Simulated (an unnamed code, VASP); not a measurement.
# Cross-check of ZnSe between VASP and the unnamed code

One calculation is typed for both programs; each brings its own data sets and cutoff. How far apart do they land? The cell is generated by rule, not measured, and may not be a known phase. The cell is taken from a series of VASP runs on this material, whose earlier steps may have relaxed, scaled or displaced it; both programs get it as it stands.

Program: the unnamed code. Level of theory: plane waves, with VASP 6.6.1 beside it; single point at LDA. Results are calculated unless marked as measured.

The structure was built from a prototype and need not be the compound's stable phase.

### 1. The starting structure

Symmetry: Imm2, No. 44, orthorhombic system. Conventional cell: a = 3.746 Å, b = 4.117 Å, c = 5.297 Å, α = 90.00°, β = 90.00°, γ = 90.00°. Nearest to Zn lie 4 Se at 2.36 to 2.39 Å. Nearest to Se lie 4 Zn at 2.36 to 2.39 Å. Farther neighbours and most contacts between anions are not listed.

As a file:

```
Zn Se
1.0
     3.74609    0.00000    0.00000
     0.00000    5.29735    0.00000
     0.00000    0.00000    4.11669
Zn Se
2 2
Direct
  0.00000 0.98974 0.00000
  0.50000 0.48974 0.50000
  0.50000 0.26026 0.00000
  0.00000 0.76026 0.50000
```

### 2. VASP: single point, LDA

With cell and atoms fixed, the geometry can't cause a difference; cores, projectors, grids and the points listed under the comparison can.

Lines of VASP's logs that name or quote its potential files are left out.

INCAR

```
SYSTEM = ZnSe
PREC = Accurate
ENCUT = 420
EDIFF = 1E-06
NELM = 100
ISMEAR = 0
SIGMA = 0.02
LREAL = .FALSE.
ALGO = Normal
GGA = CA
NBANDS = 23
LASPH = .TRUE.
LWAVE = .FALSE.
LCHARG = .FALSE.
KPAR = 4
```

POSCAR

```
ZnSe
1.0
    3.7460907110      0.0000000000      0.0000000000
    0.0000000000      5.2973471890      0.0000000000
    0.0000000000      0.0000000000      4.1166898610
Zn Se
2 2
Direct
    0.0000000000      0.9897366451      0.0000000000
    0.5000000000      0.4897366451      0.5000000000
    0.5000000000      0.2602633549      0.0000000000
    0.0000000000      0.7602633549      0.5000000000
```

KPOINTS

```
Automatic mesh
0
Gamma
7 5 7
0 0 0
```

KPOINTS_OPT

```
Line mode
6
Line-mode
Reciprocal
  0.00000000  -0.35000000   0.00000000
  0.00000000  -0.05000000   0.00000000

  0.32500000   0.00000000   0.32500000
  0.49500000   0.00000000   0.49500000

  0.00000000   0.49500000   0.49500000
  0.49500000   0.49500000   0.00000000
```

Potentials, in the order of the species: Zn and Se (LDA family, release 64).

The run is started by

```sh
$ mpirun -np 4 vasp_std
```

Numbers of over 12 decimals in the logs are rounded to 6 here.

The log of the run:

```text
[banner, memory and clock lines left out]
running    4 mpi-ranks, on    1 nodes
 distrk:  each k-point on    1 cores,    4 groups
 distr:  one band on    1 cores,    1 groups

 POSCAR found type information on POSCAR ZnSe
 POSCAR found :  2 types and       4 ions
 LDA part: xc-table for (Slater(with rela. corr.)+CA(PZ))
 , standard interpolation
 POSCAR, INCAR and KPOINTS ok, starting setup
 FFT: planning ... GRIDC
 FFT: planning ... GRID_SOFT
 FFT: planning ... GRID
 WAVECAR not read
 entering main loop
       N       E                     dE             d eps       ncg     rms          rms(c)
DAV:   1     0.210943892012E+03    0.21094E+03   -0.15472E+04  2208   0.161E+03
DAV:   2     0.230146787627E+01   -0.20864E+03   -0.20301E+03  2383   0.334E+02
DAV:   3    -0.149514562761E+02   -0.17253E+02   -0.17179E+02  2691   0.102E+02
DAV:   4    -0.152239230461E+02   -0.27247E+00   -0.27236E+00  2544   0.135E+01
DAV:   5    -0.152261627672E+02   -0.22397E-02   -0.22395E-02  2740   0.113E+00    0.831E+00
DAV:   6    -0.146045179476E+02    0.62164E+00   -0.15656E+00  2800   0.370E+01    0.614E+00
DAV:   7    -0.145733437723E+02    0.31174E-01   -0.10393E+00  2488   0.647E+00    0.222E+00
DAV:   8    -0.145642538647E+02    0.90899E-02   -0.22459E-02  2550   0.183E+00    0.695E-01
DAV:   9    -0.145624925779E+02    0.17613E-02   -0.80623E-03  3089   0.136E+00    0.117E-01
DAV:  10    -0.145624838967E+02    0.86812E-05   -0.38583E-04  2777   0.326E-01    0.657E-02
DAV:  11    -0.145624976276E+02   -0.13731E-04   -0.87417E-05  3132   0.948E-02    0.875E-03
DAV:  12    -0.145624966752E+02    0.95239E-06   -0.14752E-05  2849   0.799E-02    0.381E-03
DAV:  13    -0.145624967681E+02   -0.92898E-07   -0.15261E-06  1771   0.136E-02
   1 F= -.14562497E+02 E0= -.14562497E+02  d E =-.930588E-20
 Start KPOINTS_OPT (optional k-point list driver)
k-point batch [1-18\18]
       N       E                     dE             ncg
DAV:   1     0.433277985534E+04   -0.11244E+05      828
DAV:   2     0.632684486167E+03   -0.37001E+04      905
DAV:   3     0.330198523165E+03   -0.30249E+03      968
DAV:   4     0.325875612916E+03   -0.43229E+01      961
DAV:   5     0.325841251748E+03   -0.34361E-01     1010
DAV:   6     0.325840817701E+03   -0.43405E-03      968
DAV:   7     0.325840807810E+03   -0.98910E-05      931
DAV:   8     0.325840807501E+03   -0.30847E-06      688
```

OUTCAR, selected parts (step 2):

```text
ion  position               nearest neighbor table
   1  0.000  0.990  0.000-   3 2.36   3 2.36   4 2.39   4 2.39
   2  0.500  0.490  0.500-   4 2.36   4 2.36   3 2.39   3 2.39
   3  0.500  0.260  0.000-   1 2.36   1 2.36   2 2.39   2 2.39
   4  0.000  0.760  0.500-   2 2.36   2 2.36   1 2.39   1 2.39

  LATTYP: Found a simple orthorhombic cell.
 ALAT       =     3.7460907110
 B/A-ratio  =     1.0989295718
 C/A-ratio  =     1.4141000840

 Subroutine GETGRP returns: Found  4 space group operations
 (whereof  4 operations were pure point group operations)

The static configuration has the point symmetry C_2v.

 Found     48 irreducible k-points:

   k-points           NKPTS =     48   k-points in BZ     NKDIM =     48   number of bands    NBANDS=     23

   dimension x,y,z NGX =    28 NGY =   36 NGZ =   28
   dimension x,y,z NGXF=    56 NGYF=   72 NGZF=   56

   ENCUT  =  420.0 eV  30.87 Ry    5.56 a.u.   6.26  8.85  6.88*2*pi/ulx,y,z

   NELECT =      36.0000    total number of electrons

 k-points in reciprocal lattice and weights: Automatic mesh
   0.00000000  0.00000000  0.00000000       0.004
   0.14285714  0.00000000  0.00000000       0.008
   0.28571429  0.00000000  0.00000000       0.008
   0.42857143  0.00000000  0.00000000       0.008
   0.00000000  0.20000000  0.00000000       0.008
   0.14285714  0.20000000  0.00000000       0.016
   0.28571429  0.20000000  0.00000000       0.016
   0.42857143  0.20000000  0.00000000       0.016
   0.00000000  0.40000000  0.00000000       0.008
[...]
0.28571429  0.40000000  0.42857143       0.033
   0.42857143  0.40000000  0.42857143       0.033

 average (electrostatic) potential at core
       1 -37.4993       2 -37.4993       3 -61.3801       4 -61.3801

 E-fermi :   2.9073

 k-point     1 :       0.0000    0.0000    0.0000
  band No.  band energies     occupation
    ...
     14      -0.7839      2.00000
     15       0.3173      2.00000
     16       2.1701      2.00000
     17       2.5493      2.00000
     18       2.7871      2.00000
     19       3.9080      0.00000
     20       4.3388      0.00000
     21       6.0978      0.00000
     22       7.6938      0.00000
     23       8.3618      0.00000

 k-point     2 :       0.1429    0.0000    0.0000
  band No.  band energies     occupation
    ...
     14      -0.6031      2.00000
     15      -0.3252      2.00000
     16       1.5043      2.00000
     17       2.0878      2.00000
     18       2.2740      2.00000
     19       4.5248      0.00000
     20       4.7477      0.00000
     21       7.2977      0.00000
     22       7.8839      0.00000
     23       8.2901      0.00000

 k-point     3 :       0.2857    0.0000    0.0000
  band No.  band energies     occupation
    ...
     14      -0.9732      2.00000
     15      -0.1387      2.00000
     16      -0.1104      2.00000
     17       1.4179      2.00000
     18       1.8010      2.00000
     19       5.0259      0.00000
     20       5.5865      0.00000
     21       7.9693      0.00000
     22       8.4110      0.00000
     23       9.2874      0.00000

  Total        4.0626766      2.6785980     -0.0013975      0.0000000      0.0000000      0.0000000
  in kB       79.6779148     52.5331260     -0.0274078      0.0000000      0.0000000      0.0000000
  external PRESSURE =      44.0612110 kB  Pullay stress =       0.0000000 kB

  energy-cutoff  :      420.00
  volume of cell :       81.69
      direct lattice vectors                 reciprocal lattice vectors
     3.746090711  0.000000000  0.000000000     0.266944951  0.000000000  0.000000000
     0.000000000  5.297347189  0.000000000     0.000000000  0.188773732  0.000000000
     0.000000000  0.000000000  4.116689861     0.000000000  0.000000000  0.242913611

 POSITION                                       TOTAL-FORCE (eV/Angst)
 -----------------------------------------------------------------------------------
      0.00000      5.24298      0.00000        -0.000000     -0.002093      0.000000
      1.87305      2.59431      2.05834         0.000000     -0.002093      0.000000
      1.87305      1.37871      0.00000        -0.000000      0.002093     -0.000000
      0.00000      4.02738      2.05834        -0.000000      0.002093     -0.000000
 -----------------------------------------------------------------------------------
    total drift:                                0.000000     -0.001620     -0.000001

  FREE ENERGIE OF THE ION-ELECTRON SYSTEM (eV)
  ---------------------------------------------------
  free  energy   TOTEN  =       -14.5624967681 eV

  energy  without entropy=      -14.5624967681  energy(sigma->0) =      -14.56249677

[... 3 further parts left out ...]
```

The run ends at a pressure of 4.41 GPa, with forces up to 0.0021 eV/Å.

### 3. The unnamed code: single point, LDA

The unnamed code runs on its default PAW (the set named soft_2) files.

The same cell, functional (in two slightly different forms), mesh and smearing now go to the unnamed code, which takes its cutoff from its data sets.

input.yaml

```yaml
crystal:
  lattice:
    - [3.746090711, 0.0, 0.0]
    - [0.0, 5.297347189, 0.0]
    - [0.0, 0.0, 4.116689861]
  atoms:
    - { symbol: Zn, position: [0.0, 0.9897366451, 0.0] }
    - { symbol: Zn, position: [0.5, 0.4897366451, 0.5] }
    - { symbol: Se, position: [0.5, 0.2602633549, 0.0] }
    - { symbol: Se, position: [0.0, 0.7602633549, 0.5] }
hamiltonian:
  xc: lda
  pseudopotentials: { kind: paw }
kpoints:
  mp_grid: { grid: [7, 5, 7] }
scf:
  occupations: { method: gaussian, width: 0.02 }
  n_extra_bands: 5
output:
  forces: true
  stress: true
  eigenvalues: true
  write_density: true
  write_potential: true
  elf: true
  volumetric_format: npy
```

The run is started by

```sh
$ dft run input.yaml --threads 8 --pin off --max-ram 18432MiB --backend cpu --events-out ev --progress --plain --runs-dir out
```

The log of the run:

```text
scf.n_extra_bands = 5 over 28 filled bands (N_el = 56.0): the run solves 33 bands
Engine: dft, aarch64-unknown-linux-gnu
Pseudopotentials: kind: paw
Pseudopotential: Zn, paw, valence charge 12, recommended cutoff 420 eV (normal), Zn.paw
Pseudopotential: Se, paw, valence charge 16, recommended cutoff 420 eV (normal), Se.paw
Functional definition: SPW92
  exchange = slater_x
  correlation = pw_c
Crystal: 4 atoms, lattice volume = 81.693 Å³
Basis set: ecut = 420 eV, 1593 PW (Γ)
Bands: 33, of which v1, the nominal top of the filled ones, is band 28 counted from 1 (27 counted from 0)
Symmetry: 8 space group operations
Space group: Imm2 (ITA 44), of the structure as read, at distance tolerance 4.3e-5 Å
k-points: 48 of 245 (time reversal used)
Non-local potential: Zn, projectors of the file, l = 0: 2, l = 1: 2, l = 2: 3, l = 3: 1
Non-local potential: Se, projectors of the file, l = 0: 2, l = 1: 2, l = 2: 3, l = 3: 1
PAW form: soft (Blöchl's): semilocal exchange-correlation on the pseudo side does not see the compensation charge
PAW frozen core: Zn, regenerated for the run's functional, and the local potential with it (the file was generated under x = pbe(κ = 0.804, μ = 0.219515), c = pbe(β = 0.066725))
PAW frozen core: Se, regenerated for the run's functional, and the local potential with it (the file was generated under x = pbe(κ = 0.804, μ = 0.219515), c = pbe(β = 0.066725))
PAW one-centre angular grid: Zn, 590 points (default); XC on 64 Gauss nodes
PAW one-centre angular grid: Se, 590 points (default); XC on 64 Gauss nodes
Initial density: superposition of atomic densities (neutral atoms: chi_scale 0, normalization atom), corrected by the library's trained network
Initial wavefunctions: pseudopotential atomic-orbital guess
Functional: x = slater, c = lda
SCF iter   1: F=—  HF=-17261.535936 eV  |F-HF|=—  |Δ(HF+E_count)|=         —  Δρ=5.24e-3  dr2=1.13e-2  ethr=1.77e-3  ⟨swp⟩=6.2  Hψ=6883  notcnv=0
preconditioner: auto → Resta (q_TF=auto, 2.562 Å⁻¹)  ε∞=5.9  [insulator: Δε(μ)=1.056 eV  Ē_g=11.171 eV  σ=0.020 eV  W_gap=1.00  n_scr=28 (ndim 8)  ℏωp=24.6 eV  f_vac=0.080  D(μ)=0.00/eV (n_scr^D=0)  ε∞_Penn≈5.9]
SCF iter   2: F=—  HF=-17261.532665 eV  |F-HF|=—  |Δ(HF+E_count)|=   3.27e-3  Δρ=2.41e-3  dr2=3.56e-3  ethr=2.01e-5  ⟨swp⟩=2.0  Hψ=2928  notcnv=0  defer=48
SCF iter   3: F=—  HF=-17261.532090 eV  |F-HF|=—  |Δ(HF+E_count)|=   5.75e-4  Δρ=1.68e-3  dr2=1.08e-3  ethr=6.36e-6  ⟨swp⟩=2.0  Hψ=2496  notcnv=0  defer=48
SCF iter   4: F=—  HF=-17261.531724 eV  |F-HF|=—  |Δ(HF+E_count)|=   3.67e-4  Δρ=2.71e-4  dr2=5.59e-5  ethr=1.94e-6  ⟨swp⟩=2.0  Hψ=2115  notcnv=0  defer=48
SCF iter   5: F=—  HF=-17261.531723 eV  |F-HF|=—  |Δ(HF+E_count)|=   9.06e-7  Δρ=8.53e-5  dr2=6.64e-6  ethr=9.97e-8  ⟨swp⟩=2.3  Hψ=2460  notcnv=0  defer=48
SCF iter   6: F=—  HF=-17261.531725 eV  |F-HF|=—  |Δ(HF+E_count)|=   2.11e-6  Δρ=1.79e-5  dr2=3.87e-7  ethr=1.19e-8  ⟨swp⟩=3.0  Hψ=2795  notcnv=0  defer=48
SCF iter   7: F=-17261.531725 eV  HF=-17261.531725 eV  |F-HF|=8.87e-8  |Δ(HF+E_count)|=   2.59e-8  Δρ=6.91e-6  dr2=4.39e-8  ethr=1.79e-10  ⟨swp⟩=13.3  Hψ=14530  notcnv=0
SCF 1 converged in 7 iterations: F = -17261.531725 eV  dr2 = 4.39e-8
  greatest PAW one-centre occupation: 1.000 electrons in one spin orbital (limit 2), on the Se atom at site 3 (counted from 0), in its partial waves of l = 2
SCF converged after 7 iterations
Free energy (F): -17261.531725 eV
Harris-Foulkes:  -17261.531725 eV  (|F-HF|=8.87e-8)
Internal energy: -17261.531725 eV  (E = F + TS)
E sigma→0 (E₀):  -17261.531725 eV
Fermi energy:    8.832734 eV
--- Per-component energies (eV) ---
  E_band       = -718.216591
  E_kinetic    = 507.084583
  E_local      = -8461.849332  (includes V_loc(G=0)·N_el)
  E_nonlocal   = 53.925357
  E_hartree    = 3928.059766
  E_xc         = -481.285228
  E_vxc        = -307.936964  (∫ρ·V_xc dr)
  E_paw        = -7164.607787  (= ΣΔE_a)
  E_vpaw       = -365.574673  (= ΣTr[D̂ρ^β])
  E_aug_tail   = -0.002018  (compensation charges beyond the density's cutoff)
  E_ewald      = -5650.406073
  E_core_change = 7.549007  (= ΣΔE_core)
  E_smearing   = -0.000000  (= −TS)
  E_closure    = 0.000000  (closes the sum)
  Σ components = -17261.531725   (vs F -17261.531725, Δ=0.00e0)
--- Forces (eV/Å), atoms counted from 1 ---
  atom   1  Zn     0.00000000     0.00705248    -0.00000000
  atom   2  Zn     0.00000000     0.00705248    -0.00000000
  atom   3  Se    -0.00000000    -0.00705200     0.00000000
  atom   4  Se    -0.00000000    -0.00705200     0.00000000
  max |Σ_I F_I| component: 9.59e-7 eV/Å
--- Stress (GPa, compression-positive) ---
        7.684327      -0.000000       0.000000
        0.000000       4.998100       0.000000
        0.000000       0.000000      -0.253335
  P = ⅓ Tr σ = 4.1430 GPa (41.430 kbar)
--- Band table (eV; the first three rows and the last of 48) ---
  k-point 0: bands = [... 24 lower, 5.8266, 7.6788, 8.0547, 8.2902, 9.3752, 9.8552, 11.6103, 13.2167, ... 1 higher]
  k-point 1: bands = [... 24 lower, 5.9659, 6.5135, 7.6311, 8.2048, 10.5317, 10.7610, 11.7742, 13.3782, ... 1 higher]
  k-point 2: bands = [... 24 lower, 5.0346, 6.3511, 6.6051, 7.9305, 11.9446, 11.9694, 12.9566, 13.8908, ... 1 higher]
  k-point 47: bands = [... 24 lower, 4.4250, 4.6818, 5.3560, 5.5321, 12.5374, 13.1306, 13.6531, 14.1992, ... 1 higher]
```

Wall time 4.6 s (8 threads of Arm Neoverse N1, shared host); peak memory 0.46 GiB; 32 s of CPU time.

The run ends at a pressure of 4.14 GPa, with forces up to 0.0071 eV/Å.

### 4. Comparison

Known differences besides the potentials themselves: the two LDA forms differ slightly; the data sets hold 56 valence electrons in the unnamed code (default PAW (the set named soft_2) files) and 36 in VASP; VASP's log shows a relativistic correction to its local exchange, the unnamed code's none. Total energies have different zeros and are not compared.

Compared:

```
                                        quantity  unnamed  VASP  difference
                                  pressure (GPa)    4.14   4.41       -0.26
pressure without the unnamed code's Pulay correction (GPa)    4.08   4.41       -0.32
                          gap on the k mesh (eV)   1.085  1.121      -0.036
```

At this near-relaxed geometry the largest component of a force difference is 9 meV/Å. A gap on the mesh is an upper bound, since the band edges may lie between its points. The unnamed code's pressure holds a Pulay correction of 0.06 GPa; VASP's holds none.

### 5. Outcome

| Item | Value |
| --- | --- |
| difference in gap on the k mesh (single point, LDA) | -0.036 eV |

In words: The difference in gap on the k mesh is -0.036 eV (single point, LDA), within the 0.08 eV picked in this series as the mark of a large difference. How closely two codes agree says nothing of how well the functional describes the real material.

[Lines on the potential files, build, host, timing and source positions are cut from VASP's logs without a mark.]

[Logs are printed without paths, hosts, clocks, repeated set-up lines and the standing remarks that a program may print on its own settings, such as how far it seeks lower states.]

[Hosts, paths, dates, database ids (printed as entryN), source tags and the programs' standing remarks are cut or masked in the printed files.]
